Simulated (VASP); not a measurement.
Here is a VASP 6.6.1 calculation.

The input INCAR:

```
SYSTEM = Ti3Ag4N4
ALGO     = Normal         ! electronic algorithm
DIPOL    = 0.5 0.5 0.461
EDIFF    = 1E-6           ! SCF threshold, eV
EDIFFG   = -0.02          ! ionic threshold
ENCUT    = 520            ! plane-wave cutoff, eV
GGA      = CA             ! functional
IBRION   = 2              ! ionic algorithm
IDIPOL   = 3            
ISIF     = 2              ! what is computed and relaxed
ISMEAR   = 1              ! smearing method
KPAR     = 4            
LASPH    = .True.         ! aspherical terms in the spheres
LCHARG   = .False.        ! write CHGCAR
LDIPOL   = .True.       
LREAL    = .False.        ! projectors in reciprocal space
LWAVE    = .False.        ! write WAVECAR
NELM     = 120            ! most SCF steps
NSW      = 90             ! ionic steps
PREC     = Accurate       ! precision mode
SIGMA    = 0.1            ! smearing width, eV
```

File KPOINTS:

```
k-points
0
Gamma
  13 13 1
  0 0 0
```

Contents of POSCAR:

```
Ti3Ag4N4
1.0
    2.9525243200      0.0000000000      0.0000000000
   -1.4762622100      2.5569611500      0.0000000000
    0.0000000000      0.0000000000     27.9712515000
N Ti Ag
4 3 4
Selective dynamics
Direct
    0.3333330000      0.6666670000      0.2145059500  F F F
    0.0000000000      0.0000000000      0.3006937700  T T T
    0.6666670000      0.3333330000      0.3868780300  T T T
    0.3333330000      0.6666670000      0.4730658400  T T T
    0.6666670000      0.3333330000      0.2575980900  T T T
    0.3333330000      0.6666670000      0.3437859000  T T T
    0.0000000000      0.0000000000      0.4299701700  T T T
    0.3333330000      0.6666670000      0.5481429300  T T T
    1.0000000000      0.0000000000      0.6272576200  T T T
    0.6666660000      0.3333340000      0.7063793600  T T T
    0.3333330000      0.6666670000      0.7854940500  T T T
```

Potentials or basis: VASP PAW LDA potentials, release 64 (N, Ti_sv, Ag).

The run is started by

```console
$ cat potpaw_LDA.64/N/POTCAR potpaw_LDA.64/Ti_sv/POTCAR potpaw_LDA.64/Ag/POTCAR > POTCAR
$ mpirun -np 4 vasp_std > vasp.out
```

Estimate the energy gained by relaxing.

174.4 meV/atom.

Estimate the band gap on the k mesh.

none (metal or under the smearing width).

Step by step:
| step | energy change (eV) | largest force (eV/Å) | pressure (GPa) |
| --- | --- | --- | --- |
| 1 | 0.0000 | 5.7636 | -4.75 |
| 2 | -1.6562 | 2.3571 | -3.15 |
| 3 | -1.6567 | 2.3024 | -3.08 |
| 4 | -1.7590 | 1.1880 | -3.20 |
| 5 | -1.7590 | 1.1950 | -3.20 |
| 6 | -1.7762 | 1.1201 | -3.36 |
| 7 | -1.7831 | 1.0257 | -3.52 |
| 8 | -1.7947 | 0.9635 | -3.45 |
| 9 | -1.8006 | 0.8756 | -3.34 |
| 10 | -1.8119 | 0.7784 | -3.25 |
| 11 | -1.8349 | 0.4860 | -2.99 |
| 12 | -1.8332 | 0.7501 | -2.38 |
| 13 | -1.8421 | 0.4157 | -2.71 |
| 14 | -1.8569 | 0.2242 | -2.63 |
| 15 | -1.8612 | 0.2348 | -2.53 |
| 16 | -1.8669 | 0.2400 | -2.35 |
| 17 | -1.8689 | 0.2474 | -2.16 |
| 18 | -1.8742 | 0.2118 | -2.09 |
| 19 | -1.8760 | 0.1869 | -2.01 |
| 20 | -1.8812 | 0.1765 | -1.92 |
| 21 | -1.8869 | 0.3389 | -1.64 |
| 22 | -1.8901 | 0.2972 | -1.57 |
| 23 | -1.8975 | 0.2414 | -1.36 |
| 24 | -1.9031 | 0.2486 | -0.94 |
| 25 | -1.9074 | 0.2125 | -0.85 |
| 26 | -1.9132 | 0.1914 | -0.55 |
| 27 | -1.9157 | 0.1392 | -0.54 |
| 28 | -1.9168 | 0.0914 | -0.52 |
| 29 | -1.9180 | 0.0771 | -0.46 |
| 30 | -1.9181 | 0.0738 | -0.44 |
| 31 | -1.9187 | 0.0401 | -0.38 |
| 32 | -1.9187 | 0.0338 | -0.36 |
| 33 | -1.9189 | 0.0275 | -0.37 |

Time and hardware: the LDA relaxation behind this (11 atoms in its input) took 83 min of wall time on 4 MPI ranks of Intel Xeon Platinum 8175M (Skylake/Cascade Lake). The host was shared with other jobs, which can slow a run.
